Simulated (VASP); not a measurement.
# How precision settings and SCF solver change a VASP run on MnAu2, part 2 of 3

A convergence test on MnAu2: the precision settings and SCF solver. The atoms are off their equilibrium sites, so that forces can be compared too. The series runs use PBEsol. The atoms of the start are displaced at random from the sites of a I4/mmm cell.

VASP 6.6.1; PBEsol, spin-polarised from a ferromagnetic start (one magnetic atom a cell); plane waves and PAW (Mn_pv, Au).

Still holding for the runs below: The cell holds one magnetic atom, so no antiferromagnetic order fits into it. The k-mesh is coarse for a metal.

So far. Step 4 (Precision settings: PREC = Normal): Against the first of the series the energy moves by +0.20 meV an atom and the pressure by +0.09 GPa, after 13 cycles in 15 s. Step 5 (Precision settings: PREC = Single): Against the first of the series the energy moves by -0.16 meV an atom and the pressure by +0.10 GPa, after 13 cycles in 17 s.

**6. Precision settings: PREC = Accurate**

Contents of INCAR:

```
SYSTEM = MnAu2
PREC = Accurate
ENCUT = 400
EDIFF = 1E-06
NELM = 100
ISMEAR = -1
SIGMA = 0.05
LREAL = .FALSE.
ALGO = Normal
GGA = PS
NBANDS = 28
ISPIN = 2
MAGMOM = 4 0 0
LASPH = .TRUE.
LMAXMIX = 4
LORBIT = 11
LWAVE = .FALSE.
LCHARG = .FALSE.
KPAR = 4
ISIF = 2
```

Contents of POSCAR:

```
MnAu2
1.0
    0.0000000000     -3.3882358368      0.0000000000
   -3.3882358368      0.0000000000      0.0000000000
    1.6941179184     -1.6941179184     -4.3776572986
Mn Au
1 2
Direct
   -0.0003320000     -0.0004270000     -0.0047280000
    0.6400600000      0.3357150000      0.6859990000
    0.3365730000      0.6600160000      0.3185210000
```

Contents of KPOINTS:

```
Automatic mesh
0
Gamma
6 6 5
0 0 0
```

The projector-augmented-wave data sets are Mn_pv and Au (PBE family, release 64).

Command:

```console
$ mpirun -np 4 vasp_std
```

Log:

```text
[... set-up lines as in an earlier step ...]
 entering main loop
       N       E                     dE             d eps       ncg     rms          rms(c)
DAV:   1     0.257647431870E+03    0.25765E+03   -0.15641E+04 10400   0.111E+03
DAV:   2    -0.943317512396E+01   -0.26708E+03   -0.25120E+03 10528   0.317E+02
DAV:   3    -0.192027526097E+02   -0.97696E+01   -0.96395E+01 11400   0.686E+01
DAV:   4    -0.193010829371E+02   -0.98330E-01   -0.98291E-01 11536   0.680E+00
[...]
DAV:  11    -0.176699842810E+02   -0.21356E-03   -0.12903E-03 11160   0.419E-01    0.759E-02
DAV:  12    -0.176700097959E+02   -0.25515E-04   -0.15606E-04 11212   0.837E-02    0.401E-02
DAV:  13    -0.176700099701E+02   -0.17421E-06   -0.96471E-06 11336   0.211E-02
   1 F= -.17670010E+02 E0= -.17665620E+02  d E =-.878079E-02  mag=     4.0902
```

The job ended after 21 s (4 MPI ranks of Intel Xeon 6975P-C (Granite Rapids), shared host; peak memory 0.98 GiB; 75 s of CPU time).

OUTCAR, selected parts (step 6):

```text
  Total       -2.0272192     -2.0332573     -1.7586219     -0.0553068      0.0097397      0.0334858
  in kB      -64.6282323    -64.8207271    -56.0652858     -1.7631932      0.3105051      1.0675341
  external PRESSURE =     -61.8380818 kB  Pullay stress =       0.0000000 kB

 POSITION                                       TOTAL-FORCE (eV/Angst)
 -----------------------------------------------------------------------------------
     -1.70068     -5.07322     -4.35696         0.101351      0.151493     -0.144358
      0.02468     -3.33084     -3.00307        -0.159780     -0.210448      0.365850
     -1.69668     -1.68000     -1.39438         0.058429      0.058956     -0.221492
 -----------------------------------------------------------------------------------
    total drift:                                0.000047     -0.000220      0.000554

  FREE ENERGIE OF THE ION-ELECTRON SYSTEM (eV)
  ---------------------------------------------------
  free  energy   TOTEN  =       -17.6700099701 eV

  energy  without entropy=      -17.6612291796  energy(sigma->0) =      -17.66561957

[... 3 parts as in an earlier step ...]

[... 1 further part left out ...]
[key lines of the parts left out:]
E-fermi :   8.5635
```

Against the first of the series the energy moves by +0.20 meV an atom and the pressure by +0.09 GPa, after 13 cycles in 21 s.

**7. Precision settings: LREAL = Auto**

Edit INCAR of step 6 so:

```diff
@@ -7,3 +7,3 @@
 SIGMA = 0.05
-LREAL = .FALSE.
+LREAL = Auto
 ALGO = Normal
```

POSCAR is that of step 6.

KPOINTS is that of step 6.

Command:

```console
$ mpirun -np 4 vasp_std
```

Log:

```text
[banner, memory and clock lines left out]
running    4 mpi-ranks, on    1 nodes
[...]
|                                                                             |
|               ----> ADVICE to this user running VASP <----                  |
|                                                                             |
|     You have a (more or less) 'small supercell' and for smaller cells       |
|     it is recommended to use the reciprocal-space projection scheme!        |
|     The real-space optimization is not efficient for small cells and it     |
|     is also less accurate ...                                               |
|     Therefore, set LREAL=.FALSE. in the INCAR file.                         |
|                                                                             |

 [... a notice as in an earlier step ...]

 LDA part: xc-table for (Slater+PW92), standard interpolation
 [... a notice as in an earlier step ...]

 POSCAR, INCAR and KPOINTS ok, starting setup
[...]
entering main loop
       N       E                     dE             d eps       ncg     rms          rms(c)
DAV:   1     0.257644085276E+03    0.25764E+03   -0.15641E+04 10400   0.111E+03
DAV:   2    -0.943489777702E+01   -0.26708E+03   -0.25120E+03 10528   0.317E+02
DAV:   3    -0.192043113936E+02   -0.97694E+01   -0.96394E+01 11400   0.686E+01
DAV:   4    -0.193026443285E+02   -0.98333E-01   -0.98293E-01 11536   0.680E+00
[...]
DAV:  11    -0.176715271343E+02   -0.21334E-03   -0.12902E-03 11160   0.419E-01    0.759E-02
DAV:  12    -0.176715526427E+02   -0.25508E-04   -0.15605E-04 11212   0.837E-02    0.401E-02
DAV:  13    -0.176715528173E+02   -0.17467E-06   -0.96466E-06 11340   0.211E-02
   1 F= -.17671553E+02 E0= -.17667164E+02  d E =-.877792E-02  mag=     4.0902
```

It took 53 s on 4 MPI ranks; peak memory 0.88 GiB.

OUTCAR, selected parts (step 7):

```text
  Total       -2.0282858     -2.0365581     -1.7608324     -0.0535022      0.0097518      0.0332520
  in kB      -64.6622333    -64.9259568    -56.1357566     -1.7056616      0.3108881      1.0600829
  external PRESSURE =     -61.9079822 kB  Pullay stress =       0.0000000 kB

 POSITION                                       TOTAL-FORCE (eV/Angst)
 -----------------------------------------------------------------------------------
     -1.70068     -5.07322     -4.35696         0.100788      0.151133     -0.144879
      0.02468     -3.33084     -3.00307        -0.160020     -0.210276      0.367168
     -1.69668     -1.68000     -1.39438         0.059231      0.059143     -0.222289
 -----------------------------------------------------------------------------------
    total drift:                                0.000149     -0.000490      0.005188

  FREE ENERGIE OF THE ION-ELECTRON SYSTEM (eV)
  ---------------------------------------------------
  free  energy   TOTEN  =       -17.6715528173 eV

  energy  without entropy=      -17.6627749016  energy(sigma->0) =      -17.66716386

[... 3 parts as in an earlier step ...]

[... 1 further part left out ...]
[key lines of the parts left out:]
E-fermi :   8.5635
```

Against PREC = Accurate, on which this run builds, the energy moves by -0.51 meV an atom and the pressure by -0.01 GPa, after 13 cycles in 53 s.

**8. Precision settings: ADDGRID on**

Edit INCAR of step 7 so:

```diff
@@ -7,3 +7,3 @@
 SIGMA = 0.05
-LREAL = Auto
+LREAL = .FALSE.
 ALGO = Normal
@@ -20 +20,2 @@
 ISIF = 2
+ADDGRID = .TRUE.
```

POSCAR is that of step 7.

KPOINTS is that of step 7.

Command:

```console
$ mpirun -np 4 vasp_std
```

Log:

```text
[... set-up lines as in an earlier step ...]
 entering main loop
       N       E                     dE             d eps       ncg     rms          rms(c)
DAV:   1     0.257647434040E+03    0.25765E+03   -0.15641E+04 10400   0.111E+03
DAV:   2    -0.943317318625E+01   -0.26708E+03   -0.25120E+03 10528   0.317E+02
DAV:   3    -0.192027506827E+02   -0.97696E+01   -0.96395E+01 11400   0.686E+01
DAV:   4    -0.193010810110E+02   -0.98330E-01   -0.98291E-01 11536   0.680E+00
[...]
DAV:  11    -0.176699778516E+02   -0.21355E-03   -0.12903E-03 11160   0.419E-01    0.759E-02
DAV:  12    -0.176700033658E+02   -0.25514E-04   -0.15606E-04 11212   0.837E-02    0.401E-02
DAV:  13    -0.176700035396E+02   -0.17381E-06   -0.96472E-06 11340   0.211E-02
   1 F= -.17670004E+02 E0= -.17665613E+02  d E =-.878082E-02  mag=     4.0902
```

The job ended after 35 s (4 MPI ranks; peak memory 1.3 GiB; 2.1 min of CPU time).

From OUTCAR (step 8):

```text
  Total       -2.0281768     -2.0342820     -1.7590156     -0.0552359      0.0099015      0.0332476
  in kB      -64.6587582    -64.8533939    -56.0778357     -1.7609335      0.3156625      1.0599403
  external PRESSURE =     -61.8633292 kB  Pullay stress =       0.0000000 kB

 POSITION                                       TOTAL-FORCE (eV/Angst)
 -----------------------------------------------------------------------------------
     -1.70068     -5.07322     -4.35696         0.101290      0.151577     -0.144748
      0.02468     -3.33084     -3.00307        -0.159791     -0.210459      0.366037
     -1.69668     -1.68000     -1.39438         0.058500      0.058882     -0.221288
 -----------------------------------------------------------------------------------
    total drift:                               -0.000041     -0.000030      0.000010

  FREE ENERGIE OF THE ION-ELECTRON SYSTEM (eV)
  ---------------------------------------------------
  free  energy   TOTEN  =       -17.6700035396 eV

  energy  without entropy=      -17.6612227165  energy(sigma->0) =      -17.66561313

[... 3 parts as in an earlier step ...]

[... 1 further part left out ...]
[key lines of the parts left out:]
E-fermi :   8.5635
```

Against PREC = Accurate, on which this run builds, the energy stays within 0.01 meV an atom and the pressure within 0.01 GPa, after 13 cycles in 35 s.

**9. Precision settings: LASPH off**

Edit INCAR of step 8 so:

```diff
@@ -13,3 +13,3 @@
 MAGMOM = 4 0 0
-LASPH = .TRUE.
+LASPH = .FALSE.
 LMAXMIX = 4
@@ -20,2 +20 @@
 ISIF = 2
-ADDGRID = .TRUE.
```

POSCAR is that of step 8.

KPOINTS is that of step 8.

Command:

```console
$ mpirun -np 4 vasp_std
```

Log:

```text
[... set-up lines as in an earlier step ...]
 entering main loop
       N       E                     dE             d eps       ncg     rms          rms(c)
DAV:   1     0.257647431872E+03    0.25765E+03   -0.15641E+04 10400   0.111E+03
DAV:   2    -0.943317512370E+01   -0.26708E+03   -0.25120E+03 10528   0.317E+02
DAV:   3    -0.192027526094E+02   -0.97696E+01   -0.96395E+01 11400   0.686E+01
DAV:   4    -0.193010829364E+02   -0.98330E-01   -0.98291E-01 11536   0.680E+00
[...]
DAV:  11    -0.176681832957E+02   -0.20743E-03   -0.12717E-03 11172   0.415E-01    0.754E-02
DAV:  12    -0.176682076723E+02   -0.24377E-04   -0.15443E-04 11192   0.829E-02    0.400E-02
DAV:  13    -0.176682078507E+02   -0.17841E-06   -0.95825E-06 11348   0.210E-02
   1 F= -.17668208E+02 E0= -.17663818E+02  d E =-.877927E-02  mag=     4.0904
```

Elapsed: 19 s, on 4 MPI ranks; peak memory 0.99 GiB.

OUTCAR, selected parts (step 9):

```text
  Total       -2.0230461     -2.0291472     -1.7548532     -0.0548162      0.0091292      0.0329289
  in kB      -64.4951933    -64.6896950    -55.9451371     -1.7475534      0.2910421      1.0497813
  external PRESSURE =     -61.7100085 kB  Pullay stress =       0.0000000 kB

 POSITION                                       TOTAL-FORCE (eV/Angst)
 -----------------------------------------------------------------------------------
     -1.70068     -5.07322     -4.35696         0.101646      0.151949     -0.144866
      0.02468     -3.33084     -3.00307        -0.160045     -0.210977      0.367794
     -1.69668     -1.68000     -1.39438         0.058399      0.059028     -0.222929
 -----------------------------------------------------------------------------------
    total drift:                                0.000047     -0.000224      0.000559

  FREE ENERGIE OF THE ION-ELECTRON SYSTEM (eV)
  ---------------------------------------------------
  free  energy   TOTEN  =       -17.6682078507 eV

  energy  without entropy=      -17.6594285801  energy(sigma->0) =      -17.66381822

 magnetization (x)
# of ion       s       p       d       tot
------------------------------------------
    1        0.026   0.019   3.827   3.872
    2       -0.035  -0.019   0.100   0.046
    3       -0.034  -0.019   0.094   0.041
--------------------------------------------------
tot         -0.043  -0.019   4.020   3.959

[... 2 parts as in an earlier step ...]

[... 1 further part left out ...]
[key lines of the parts left out:]
E-fermi :   8.5632
```

Against PREC = Accurate, on which this run builds, the energy moves by +0.60 meV an atom and the pressure by +0.01 GPa, after 13 cycles in 19 s.

**10. The precision settings series as a table**

This step: convergence of PBEsol results with the precision; plane waves and PAW (VASP 6.6.1).

Derived from the runs above.

Differences are taken from the run with PREC = Normal. Results of the series, by row:

```
         setting     status  energy less the reference (meV/atom)  pressure (GPa)  largest force difference (meV/Å)  moment (μB)  SCF cycles  wall time (s)
      PREC = Low  converged                               -0.1955          -6.275                             22.09         4.09          13           13.6
   PREC = Medium  converged                               -0.1358          -6.164                             7.887         4.09          13           14.2
   PREC = Normal  converged                                     0          -6.187                                 0         4.09          13           14.8
   PREC = Single  converged                                -0.353          -6.176                              9.18         4.09          13           17.2
 PREC = Accurate  converged                              -1.47e-4          -6.184                             1.278         4.09          13             21
    LREAL = Auto  converged                               -0.5149          -6.191                             1.646         4.09          13             53
ADDGRID = .TRUE.  converged                                 0.002          -6.186                             0.888         4.09          13             35
 LASPH = .FALSE.  converged                                0.6003          -6.171                             2.286         4.09          13           18.8
```

**11. SCF solver: ALGO = Normal**

This step: PBEsol, spin-polarised from a ferromagnetic start (one magnetic atom a cell); plane waves and PAW (Mn_pv, Au) (VASP 6.6.1).

All solvers should reach one answer; they differ in cycles and robustness.

Edit INCAR of step 9 so:

```diff
@@ -13,3 +13,3 @@
 MAGMOM = 4 0 0
-LASPH = .FALSE.
+LASPH = .TRUE.
 LMAXMIX = 4
```

POSCAR is that of step 9.

KPOINTS is that of step 9.

Command:

```console
$ mpirun -np 4 vasp_std
```

Log:

```text
[... set-up lines as in an earlier step ...]
 entering main loop
       N       E                     dE             d eps       ncg     rms          rms(c)
[... 13 cycles as in an earlier step ...]
   1 F= -.17670010E+02 E0= -.17665620E+02  d E =-.878079E-02  mag=     4.0902
```

The job ended after 18 s (4 MPI ranks; peak memory 1 GiB).

Parts of OUTCAR (step 11):

```text
   NELECT =      35.0000    total number of electrons

 E-fermi :   8.5635

 spin component 1
 k-point     1 :       0.0000    0.0000    0.0000
  band No.  band energies     occupation
    ...
     15       5.5521      1.00000
     16       6.0144      1.00000
     17       6.0307      1.00000
     18       6.4753      1.00000
     19       6.8531      1.00000
     20      10.5771      0.00000
     21      11.0202      0.00000
     22      17.5978      0.00000
     23      17.6040      0.00000
     24      17.7005      0.00000
    ...

 k-point     2 :       0.1667    0.0000   -0.0000
  band No.  band energies     occupation
    ...
     15       5.6940      1.00000
     16       6.0165      1.00000
     17       6.4182      1.00000
     18       6.6278      1.00000
     19       7.1072      1.00000
     20       9.9776      0.00000
     21      12.5656      0.00000
     22      13.6728      0.00000
     23      15.4339      0.00000
     24      17.0449      0.00000
    ...

[... 13 parts as in an earlier step ...]

[... 14 further parts left out ...]
```

This step gave:

```
energy at zero smearing : -17.67 eV
pressure                : -6.184 GPa
```

The series starts at -5.8885 eV an atom and -6.18 GPa, after 13 cycles in 18 s.

**12. SCF solver: ALGO = Fast**

Edit INCAR of step 11 so:

```diff
@@ -8,3 +8,3 @@
 LREAL = .FALSE.
-ALGO = Normal
+ALGO = Fast
 GGA = PS
```

POSCAR is that of step 11.

KPOINTS is that of step 11.

Command:

```console
$ mpirun -np 4 vasp_std
```

Log:

```text
[... set-up lines as in an earlier step ...]
 entering main loop
       N       E                     dE             d eps       ncg     rms          rms(c)
[... 5 cycles as in an earlier step ...]
RMM:   6    -0.181027277541E+02    0.12002E+01   -0.57505E+00 11285   0.175E+01    0.114E+01
RMM:   7    -0.178242448209E+02    0.27848E+00   -0.13326E+00 10990   0.784E+00    0.831E+00
RMM:   8    -0.176758475326E+02    0.14840E+00   -0.16500E-01 11623   0.280E+00    0.390E+00
RMM:   9    -0.176672456208E+02    0.86019E-02   -0.28405E-02 11398   0.106E+00    0.173E+00
[...]
RMM:  13    -0.176700088431E+02    0.71406E-05   -0.47337E-05 12396   0.452E-02    0.257E-02
RMM:  14    -0.176700097612E+02   -0.91811E-06   -0.14151E-05 12064   0.268E-02    0.832E-03
RMM:  15    -0.176700095900E+02    0.17128E-06   -0.24589E-06  9300   0.965E-03
   1 F= -.17670010E+02 E0= -.17665623E+02  d E =-.877257E-02  mag=     4.0901
```

It took 24 s on 4 MPI ranks; peak memory 0.99 GiB.

From OUTCAR (step 12):

```text
  Total       -1.9845828     -1.9904282     -1.7180462     -0.0547263      0.0096086      0.0331398
  in kB      -63.2689725    -63.4553258    -54.7717235     -1.7446869      0.3063256      1.0565048
  external PRESSURE =     -60.4986740 kB  Pullay stress =       0.0000000 kB

 POSITION                                       TOTAL-FORCE (eV/Angst)
 -----------------------------------------------------------------------------------
     -1.70068     -5.07322     -4.35696         0.101471      0.151654     -0.144618
      0.02468     -3.33084     -3.00307        -0.159804     -0.210787      0.367104
     -1.69668     -1.68000     -1.39438         0.058333      0.059133     -0.222486
 -----------------------------------------------------------------------------------
    total drift:                                0.000126     -0.000138      0.000408

  FREE ENERGIE OF THE ION-ELECTRON SYSTEM (eV)
  ---------------------------------------------------
  free  energy   TOTEN  =       -17.6700095900 eV

  energy  without entropy=      -17.6612370247  energy(sigma->0) =      -17.66562331

[... 3 parts as in an earlier step ...]

[... 1 further part left out ...]
[key lines of the parts left out:]
E-fermi :   8.5637
```

Against the first of the series the energy stays within 0.01 meV an atom; the pressure moves by +0.13 GPa, after 15 cycles in 24 s.

**13. SCF solver: ALGO = VeryFast**

Edit INCAR of step 12 so:

```diff
@@ -8,3 +8,3 @@
 LREAL = .FALSE.
-ALGO = Fast
+ALGO = VeryFast
 GGA = PS
```

POSCAR is that of step 12.

KPOINTS is that of step 12.

Command:

```console
$ mpirun -np 4 vasp_std
```

Log:

```text
[... set-up lines as in an earlier step ...]
 entering main loop
       N       E                     dE             d eps       ncg     rms          rms(c)
RMM:   1    -0.123455088991E+03   -0.12346E+03   -0.16062E+04  5152   0.976E+02
RMM:   2     0.149744930205E+02    0.13843E+03   -0.27735E+03  5152   0.259E+02
RMM:   3    -0.768870447279E+01   -0.22663E+02   -0.35567E+02  5152   0.932E+01
RMM:   4    -0.181667715438E+02   -0.10478E+02   -0.57196E+01  5152   0.486E+01
[...]
RMM:  19    -0.176700073464E+02   -0.19397E-04   -0.42121E-05 12835   0.487E-02    0.287E-02
RMM:  20    -0.176700097735E+02   -0.24271E-05   -0.10023E-05 11940   0.201E-02    0.143E-02
RMM:  21    -0.176700094798E+02    0.29367E-06   -0.29812E-06  9456   0.124E-02
   1 F= -.17670009E+02 E0= -.17665624E+02  d E =-.877190E-02  mag=     4.0902
```

Elapsed: 31 s, on 4 MPI ranks; peak memory 0.97 GiB.

From OUTCAR (step 13):

```text
  Total       -1.9957296     -2.0015303     -1.7293751     -0.0547133      0.0095910      0.0331023
  in kB      -63.6243362    -63.8092629    -55.1328893     -1.7442736      0.3057633      1.0553099
  external PRESSURE =     -60.8554961 kB  Pullay stress =       0.0000000 kB

 POSITION                                       TOTAL-FORCE (eV/Angst)
 -----------------------------------------------------------------------------------
     -1.70068     -5.07322     -4.35696         0.101397      0.151582     -0.144472
      0.02468     -3.33084     -3.00307        -0.159605     -0.210785      0.366442
     -1.69668     -1.68000     -1.39438         0.058208      0.059203     -0.221970
 -----------------------------------------------------------------------------------
    total drift:                                0.000122     -0.000084      0.000438

  FREE ENERGIE OF THE ION-ELECTRON SYSTEM (eV)
  ---------------------------------------------------
  free  energy   TOTEN  =       -17.6700094798 eV

  energy  without entropy=      -17.6612375832  energy(sigma->0) =      -17.66562353

[... 3 parts as in an earlier step ...]

[... 1 further part left out ...]
[key lines of the parts left out:]
E-fermi :   8.5638
```

Against the first of the series the energy stays within 0.01 meV an atom; the pressure moves by +0.10 GPa, after 21 cycles in 31 s.

[end of part 2 of 3]

[Lines on the potential files, build, host, timing and source positions are cut from VASP's logs without a mark.]

[Logs are printed without paths, hosts, clocks, repeated set-up lines and the standing remarks that a program may print on its own settings, such as how far it seeks lower states.]

[Hosts, paths, dates, database ids (printed as entryN), source tags and the programs' standing remarks are cut or masked in the printed files.]

[A measured line is paired with the nearest computed mode of its activity, which favours agreement.]

[In band tables of VASP the shares of atoms and orbitals are scaled to a sum of 1 inside the atoms' spheres.]
